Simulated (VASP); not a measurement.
# TiAuS3 (Pm-3m) in VASP: single point with PBE

Aim: the single point of TiAuS3 with PBE.

All numbers are computed with VASP 6.6.1; they aren't measurements. Logs are shortened: lines on timing, memory, paths and dates and some standing lists are left out, and cuts for length are marked.

### 1 The cell of the first run

It takes space group Pm-3m (No. 221, cubic). Conventional cell: a = 4.876 Å, b = 4.876 Å, c = 4.876 Å, α = 90.00°, β = 90.00°, γ = 90.00°. Ti (site symmetry m-3m) is surrounded by 12 S at 3.45 Å. S (site symmetry 4/mmm) is surrounded by 2 Au at 2.44 Å. Au (site symmetry m-3m) is surrounded by 6 S at 2.44 Å.

The cell was built by a generator and needn't be a form met in nature.

### 2 Single point, PBE, collinear spin, typed start (species swapped into the La3InC type (Pm-3m, No. 221))

The input, INCAR:

```
SYSTEM = TiAuS3
PREC = Accurate
ENCUT = 520
EDIFF = 1E-6
ISMEAR = 0
SIGMA = 0.1
LREAL = .FALSE.
LASPH = .TRUE.
NELM = 150
ALGO = Normal
ISIF = 2
LWAVE = .FALSE.
LCHARG = .FALSE.
ISPIN = 2
MAGMOM = 1 0 0 0 0
LORBIT = 11
LMAXMIX = 4
GGA = PE
NBANDS = 32
```

The input, KPOINTS:

```
Automatic mesh
0
G
  4 4 4
  0 0 0
```

The input, POSCAR:

```
TiAuS3
1.0
    4.8764457100      0.0000000000      0.0000000000
    0.0000000000      4.8764457100      0.0000000000
    0.0000000000      0.0000000000      4.8764457100
Ti S Au
1 3 1
Direct
    0.0000000000      0.0000000000      0.0000000000
    0.5000000000      0.0000000000      0.5000000000
    0.5000000000      0.5000000000      0.0000000000
    0.0000000000      0.5000000000      0.5000000000
    0.5000000000      0.5000000000      0.5000000000
```

Potentials or basis: VASP PAW PBE potentials, release 64 (Ti_sv, S, Au).

Launch:

```
cat potpaw_PBE.64/Ti_sv/POTCAR potpaw_PBE.64/S/POTCAR potpaw_PBE.64/Au/POTCAR > POTCAR
mpirun -np 1 vasp_std > vasp.out
```

OUTCAR:

```text
SYSTEM = TiAuS3
   PREC = Accurate
   ENCUT = 520
   EDIFF = 1E-6
   ISMEAR = 0
   LREAL = .FALSE.
   LASPH = .TRUE.
   NELM = 150
   ISIF = 2
   ISPIN = 2
   LORBIT = 11
   GGA = PE

 ion  position               nearest neighbor table
   1  0.000  0.000  0.000-
   2  0.500  0.000  0.500-   5 2.44   5 2.44
   3  0.500  0.500  0.000-   5 2.44   5 2.44
   4  0.000  0.500  0.500-   5 2.44   5 2.44
   5  0.500  0.500  0.500-   2 2.44   3 2.44   4 2.44   3 2.44   2 2.44   4 2.44

  LATTYP: Found a simple cubic cell.
 ALAT       =     4.8764457100

  Lattice vectors:

 A1 = (   4.8764457100,   0.0000000000,   0.0000000000)
 A2 = (   0.0000000000,   4.8764457100,   0.0000000000)
 A3 = (   0.0000000000,   0.0000000000,   4.8764457100)

Analysis of symmetry for initial positions (statically):
=====================================================================
 Subroutine PRICEL returns:
 Original cell was already a primitive cell.

 Routine SETGRP: Setting up the symmetry group for a
 simple cubic supercell.

 Subroutine GETGRP returns: Found 48 space group operations
 (whereof 48 operations were pure point group operations)
 out of a pool of 48 trial point group operations.

The static configuration has the point symmetry O_h .

Analysis of symmetry for dynamics (positions and initial velocities):
=====================================================================
 Subroutine PRICEL returns:
 Original cell was already a primitive cell.

 Routine SETGRP: Setting up the symmetry group for a
 simple cubic supercell.

 Subroutine GETGRP returns: Found 48 space group operations
 (whereof 48 operations were pure point group operations)
 out of a pool of 48 trial point group operations.

The dynamic configuration has the point symmetry O_h .

Analysis of structural, dynamic, and magnetic symmetry:
=====================================================================
 Subroutine PRICEL returns:
 Original cell was already a primitive cell.

 Routine SETGRP: Setting up the symmetry group for a
 simple cubic supercell.

 Subroutine GETGRP returns: Found 48 space group operations
 (whereof 48 operations were pure point group operations)
 out of a pool of 48 trial point group operations.

The overall configuration has the point symmetry O_h .

 Subroutine INISYM returns: Found 48 space group operations
 (whereof 48 operations are pure point group operations),
 and found     1 'primitive' translations

----------------------------------------------------------------------------------------

                                     Primitive cell

  volume of cell :     115.9605

  direct lattice vectors                    reciprocal lattice vectors
     4.876445710  0.000000000  0.000000000     0.205067391  0.000000000  0.000000000
     0.000000000  4.876445710  0.000000000     0.000000000  0.205067391  0.000000000
     0.000000000  0.000000000  4.876445710     0.000000000  0.000000000  0.205067391

  length of vectors
     4.876445710  4.876445710  4.876445710     0.205067391  0.205067391  0.205067391

  position of ions in fractional coordinates (direct lattice)
     0.000000000  0.000000000  0.000000000
     0.500000000  0.000000000  0.500000000
     0.500000000  0.500000000  0.000000000
     0.000000000  0.500000000  0.500000000
     0.500000000  0.500000000  0.500000000

  ion indices of the primitive-cell ions
   primitive index   ion index
                 1           1
                 2           2
                 3           3
                 4           4
                 5           5

----------------------------------------------------------------------------------------

 KPOINTS: Automatic mesh

Automatic generation of k-mesh.
 Grid dimensions read from file:
 generate k-points for:    4    4    4

 Generating k-lattice:

  Cartesian coordinates                     Fractional coordinates (reciprocal lattice)
     0.051266848  0.000000000  0.000000000     0.250000000  0.000000000  0.000000000
     0.000000000  0.051266848  0.000000000     0.000000000  0.250000000  0.000000000
     0.000000000  0.000000000  0.051266848     0.000000000  0.000000000  0.250000000

  Length of vectors
     0.051266848  0.051266848  0.051266848

  Shift w.r.t. Gamma in fractional coordinates (k-lattice)
     0.000000000  0.000000000  0.000000000

 Subroutine IBZKPT returns following result:
 ===========================================

 Found     10 irreducible k-points:

 Following reciprocal coordinates:
            Coordinates               Weight
  0.000000  0.000000  0.000000      1.000000
  0.250000  0.000000  0.000000      6.000000
  0.500000  0.000000  0.000000      3.000000
  0.250000  0.250000  0.000000     12.000000
  0.500000  0.250000  0.000000     12.000000
  0.500000  0.500000  0.000000      3.000000
  0.250000  0.250000  0.250000      8.000000
  0.500000  0.250000  0.250000     12.000000
  0.500000  0.500000  0.250000      6.000000
  0.500000  0.500000  0.500000      1.000000
   k-points           NKPTS =     10   k-points in BZ     NKDIM =     10   number of bands    NBANDS=     32
   number of dos      NEDOS =    301   number of ions     NIONS =      5
   total plane-waves  NPLWV =  46656
   dimension x,y,z NGX =    36 NGY =   36 NGZ =   36
   dimension x,y,z NGXF=    72 NGYF=   72 NGZF=   72
   ions per type =               1   3   1
   NGX,Y,Z   is equivalent  to a cutoff of  12.27, 12.27, 12.27 a.u.
   NGXF,Y,Z  is equivalent  to a cutoff of  24.55, 24.55, 24.55 a.u.
 SYSTEM =  TiAuS3
   PREC   = accura    normal or accurate (medium, high low for compatibility)
   ISTART =      0    job   : 0-new  1-cont  2-samecut
   ICHARG =      2    charge: 1-file 2-atom 10-const
   ISPIN  =      2    spin polarized calculation?
   LNONCOLLINEAR =      F non collinear calculations
   LSORBIT =      F    spin-orbit coupling
   LASPH  =      T    aspherical Exc in radial PAW
   ENCUT  =  520.0 eV  38.22 Ry    6.18 a.u.   9.07  9.07  9.07*2*pi/ulx,y,z
   NELM   =    150;   NELMIN=  2; NELMDL= -5     # of ELM steps
   EDIFF  = 0.1E-05   stopping-criterion for ELM
   LREAL  =      F    real-space projection
[... 7 lines left out ...]
   TEBEG  =    0.0;   TEEND  =   0.0 temperature during run
   PSTRESS=    0.0 pullay stress
   NELECT =      41.0000    total number of electrons
   NUPDOWN=      -1.0000    fix difference up-down
   EMIN   =  10.00;   EMAX   =-10.00  energy-range for DOS
   EFERMI =   0.00;   METHOD = LEGACY
   ISMEAR =     0;   SIGMA  =   0.10  broadening in eV -4-tet -1-fermi 0-gaus
   EFERMI_NEDOS =   21; number of points for ismear=-14 and -15
   IALGO  =     38    algorithm
   IMIX   =      4    mixing-type and parameters
     AMIX     =   0.40;   BMIX     =  1.00
     AMIX_MAG =   1.60;   BMIX_MAG =  1.00
  volume/ion in A,a.u.               =      23.19       156.51
  Fermi-wavevector in a.u.,A,eV,Ry     =   1.157620  2.187585 18.232954  1.340084
  Thomas-Fermi vector in A             =   2.294230
   LORBIT       =     11    0 simple, 1 ext, 2 COOP (PROOUT), +10 PAW based schemes
   GGA     = PE    functional components
   LHFCALC =     F    Hartree Fock is set to
   AEXX    =    0.0000 exact exchange contribution
   IVDW    =     0    specifies the selected vdW correction
   LEPSILON=     F    determine dielectric tensor
   LRPA    =     F    only Hartree local field effects (RPA)
 spin polarized calculation
 Gauss-broadening in eV      SIGMA  =   0.10
  energy-cutoff  :      520.00
  volume of cell :      115.96
 maximum number of plane-waves:      3136
   NGX = 19   NGY = 19   NGZ = 19

 number of electron      40.9999991 magnetization       0.0075977

 number of electron      40.9999991 magnetization      -0.0003290

 Free energy of the ion-electron system (eV)
  ---------------------------------------------------
  ext. energy  EPLUGINS =         0.00000000
  ---------------------------------------------------
  free energy    TOTEN  =       -20.24700985 eV

  energy without entropy =      -20.17267617  energy(sigma->0) =      -20.20984301

 E-fermi :   4.7437     XC(G=0):  -9.5877

 val. band max:        4.7285659531   @ k =   0.5000   0.2500   0.2500
 cond. band min:       4.7516800995   @ k =   0.2500   0.2500   0.0000
 fundamental gap:      0.0231141464
 Fermi energy:         4.7437356648

 spin component 1

 k-point     1 :       0.0000    0.0000    0.0000
  band No.  band energies     occupation
      1     -53.7483      1.00000
      2     -29.9770      1.00000
      3     -29.9770      1.00000
      4     -29.9770      1.00000
      5      -9.2038      1.00000
      6      -7.7276      1.00000
[... 339 lines left out ...]
     31      12.3407      0.00000
     32      12.3407      0.00000
 Fermi energy:         4.7437356648

 spin component 2

 k-point     1 :       0.0000    0.0000    0.0000
  band No.  band energies     occupation
      1     -53.7485      1.00000
      2     -29.9772      1.00000
      3     -29.9772      1.00000
      4     -29.9772      1.00000
      5      -9.2038      1.00000
      6      -7.7276      1.00000
[... 339 lines left out ...]
     31      12.3406      0.00000
     32      12.3406      0.00000

------------------------ aborting loop because EDIFF is reached ----------------------------------------

  FORCE on cell =-STRESS in cart. coord.  units (eV):
  Direction    XX          YY          ZZ          XY          YZ          ZX
  --------------------------------------------------------------------------------------
  -------------------------------------------------------------------------------------
  Total       -3.8627191     -3.8627191     -3.8627191      0.0000000     -0.0000000     -0.0000000
  in kB      -53.3695483    -53.3695483    -53.3695483      0.0000000     -0.0000000     -0.0000000
  external PRESSURE =     -53.3695483 kB  Pullay stress =       0.0000000 kB

 VOLUME and BASIS-vectors are now :
 -----------------------------------------------------------------------------
  energy-cutoff  :      520.00
  volume of cell :      115.96
      direct lattice vectors                 reciprocal lattice vectors
     4.876445710  0.000000000  0.000000000     0.205067391  0.000000000  0.000000000
     0.000000000  4.876445710  0.000000000     0.000000000  0.205067391  0.000000000
     0.000000000  0.000000000  4.876445710     0.000000000  0.000000000  0.205067391

 POSITION                                       TOTAL-FORCE (eV/Angst)
 -----------------------------------------------------------------------------------
      0.00000      0.00000      0.00000         0.000000      0.000000      0.000000
      2.43822      0.00000      2.43822         0.000000      0.000000      0.000000
      2.43822      2.43822      0.00000         0.000000      0.000000      0.000000
      0.00000      2.43822      2.43822         0.000000      0.000000      0.000000
      2.43822      2.43822      2.43822         0.000000      0.000000      0.000000
 -----------------------------------------------------------------------------------
    total drift:                                0.000000      0.000000      0.000000

  FREE ENERGIE OF THE ION-ELECTRON SYSTEM (eV)
  ---------------------------------------------------
  free  energy   TOTEN  =       -20.2470098498 eV

  energy  without entropy=      -20.1726761735  energy(sigma->0) =      -20.20984301

 total charge

# of ion       s       p       d       tot
------------------------------------------
    1        2.068   5.963   1.791   9.822
    2        1.370   2.247   0.000   3.618
    3        1.370   2.247   0.000   3.618
    4        1.370   2.247   0.000   3.618
    5        0.610   0.460   8.640   9.710
--------------------------------------------------
tot          6.790  13.164  10.430  30.384

 magnetization (x)

# of ion       s       p       d       tot
------------------------------------------
    1       -0.000  -0.000  -0.001  -0.001
    2       -0.000   0.000   0.000   0.000
    3       -0.000   0.000   0.000   0.000
    4       -0.000   0.000   0.000   0.000
    5       -0.000  -0.000  -0.000  -0.000
--------------------------------------------------
tot         -0.000   0.000  -0.001  -0.001
```

It took 2.4 min on 1 thread of Intel Xeon Platinum 8488C (Sapphire Rapids), shared host; peak memory 0.28 GiB.

Results:

| Item | Value |
| --- | --- |
| Free energy | -20.2470 eV |
| Pressure | -5.3 GPa |
| Band gap on the k mesh | none (metal or under the smearing width) |
| Net moment | 0.00 μB per cell |
| Valence electrons inside the program's atomic spheres | Ti 9.82; S 3.62; Au 9.71 |

The run has no spin-orbit coupling, so splittings on Au are missing.
